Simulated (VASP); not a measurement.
VASP ran on this input.

KPOINTS:
```
Automatic mesh
0
Gamma
10 10 10
0 0 0
```

POSCAR:
```
ZrN
1
    0.0000000000     2.2900000000     2.2900000000
    2.2900000000     0.0000000000     2.2900000000
    2.2900000000     2.2900000000     0.0000000000
Zr N
1 1
Direct
 -0.0152838428   0.0152838428   0.0371179039
  0.5000000000   0.5000000000   0.5000000000
```

**INCAR**
```
SYSTEM = ZrN
PREC = Accurate
ENCUT = 520
EDIFF = 1E-6
NELM = 100
ALGO = Normal
LREAL = .FALSE.
LASPH = .TRUE.
ISMEAR = 1
SIGMA = 0.1
GGA = PE
LMAXMIX = 4
LWAVE = .FALSE.
LCHARG = .FALSE.
ISIF = 2
IBRION = 2
NSW = 2
EDIFFG = -0.01
```

POTCAR, in this order: Zr_sv N (PBE.64 set). Program: vasp_std.

The run wrote:

standard output:
```
 POSCAR found type information on POSCAR ZrN
 POSCAR found :  2 types and       2 ions
 Reading from existing POTCAR
 Reading from existing POTCAR
 LDA part: xc-table for (Slater+PW92), standard interpolation
 POSCAR, INCAR and KPOINTS ok, starting setup
 WAVECAR not read
 entering main loop
       N       E                     dE             d eps       ncg     rms          rms(c)
DAV:   1     0.124257735775E+03    0.12426E+03   -0.93185E+03  6768   0.140E+03
DAV:   2    -0.164954085936E+02   -0.14075E+03   -0.13383E+03  7944   0.372E+02
DAV:   3    -0.234637615991E+02   -0.69684E+01   -0.68549E+01  9828   0.771E+01
DAV:   4    -0.237386485383E+02   -0.27489E+00   -0.27471E+00  8912   0.143E+01
DAV:   5    -0.237440513538E+02   -0.54028E-02   -0.54023E-02  9524   0.175E+00    0.227E+01
DAV:   6    -0.203597588138E+02    0.33843E+01   -0.17609E+01  8176   0.340E+01    0.945E+00
DAV:   7    -0.202964232300E+02    0.63336E-01   -0.11851E+00  9032   0.876E+00    0.656E+00
DAV:   8    -0.202840482226E+02    0.12375E-01   -0.21980E-01  8032   0.429E+00    0.115E+00
DAV:   9    -0.202764128971E+02    0.76353E-02   -0.61601E-02  8788   0.164E+00    0.448E-01
DAV:  10    -0.202761171647E+02    0.29573E-03   -0.45753E-03  7772   0.770E-01    0.231E-01
DAV:  11    -0.202761003414E+02    0.16823E-04   -0.30126E-04  7900   0.208E-01    0.313E-02
DAV:  12    -0.202760969866E+02    0.33548E-05   -0.72745E-06  9216   0.284E-02    0.979E-03
DAV:  13    -0.202760970831E+02   -0.96504E-07   -0.70093E-07  4788   0.894E-03
   1 F= -.20276097E+02 E0= -.20276075E+02  d E =-.202761E+02
 bond charge predicted
       N       E                     dE             d eps       ncg     rms          rms(c)
DAV:   1    -0.203140923152E+02   -0.37995E-01   -0.33070E+01  6772   0.686E+01    0.783E-01
DAV:   2    -0.203667363161E+02   -0.52644E-01   -0.60156E-01  8528   0.894E+00    0.470E-01
DAV:   3    -0.203642351862E+02    0.25011E-02   -0.10254E-02  8904   0.949E-01    0.245E-01
DAV:   4    -0.203639463471E+02    0.28884E-03   -0.22479E-03  8820   0.420E-01    0.836E-02
DAV:   5    -0.203639767154E+02   -0.30368E-04   -0.15825E-04  7648   0.115E-01    0.481E-02
DAV:   6    -0.203639816921E+02   -0.49766E-05   -0.13860E-05  9596   0.460E-02    0.500E-03
DAV:   7    -0.203639817203E+02   -0.28219E-07   -0.11241E-06  6284   0.971E-03
   2 F= -.20363982E+02 E0= -.20363653E+02  d E =-.878846E-01
 trial-energy change:   -0.087885  1 .order   -0.089353   -0.181893    0.003186
```

**OUTCAR**
```
------------------------ aborting loop because EDIFF is reached ----------------------------------------
  FORCE on cell =-STRESS in cart. coord.  units (eV):
  Direction    XX          YY          ZZ          XY          YZ          ZX
  --------------------------------------------------------------------------------------
  Total        0.4046630      0.4054836      0.4056107     -0.0002159      0.0000000      0.0000000
  in kB       26.9940272     27.0487659     27.0572432     -0.0144030      0.0000000      0.0000000
  external PRESSURE =      27.0333454 kB  Pullay stress =       0.0000000 kB
  volume of cell :       24.02
      direct lattice vectors                 reciprocal lattice vectors
     0.000000000  2.290000000  2.290000000    -0.218340611  0.218340611  0.218340611
     2.290000000  0.000000000  2.290000000     0.218340611 -0.218340611  0.218340611
     2.290000000  2.290000000  0.000000000     0.218340611  0.218340611 -0.218340611
  FREE ENERGIE OF THE ION-ELECTRON SYSTEM (eV)
  ---------------------------------------------------
  free  energy   TOTEN  =       -20.3639817203 eV

  energy  without entropy=      -20.3629964519  energy(sigma->0) =      -20.36365330
```
(Selected blocks of OUTCAR.)

Problem. From input and log, find the fault in this run and mend it.

Solution. The cause: NSW is too small for the relaxation to finish. The run did not converge; its last values are not results. Against the sound run, the energy per atom (σ→0) hardly moves; the pressure is nearly the same. To mend it, set NSW = 40.

The mended run (PBE GGA, plane waves, VASP's PBE PAW potentials (set 64)) converges, and its OSZICAR ends with
```
   3 F= -.20364012E+02 E0= -.20363682E+02  d E =-.879147E-01
```

The compound is ZrN in the rock salt structure. In the starting cell atoms are displaced from their ideal sites. The electron count is odd and the run is not spin-polarised, which forces a metal.
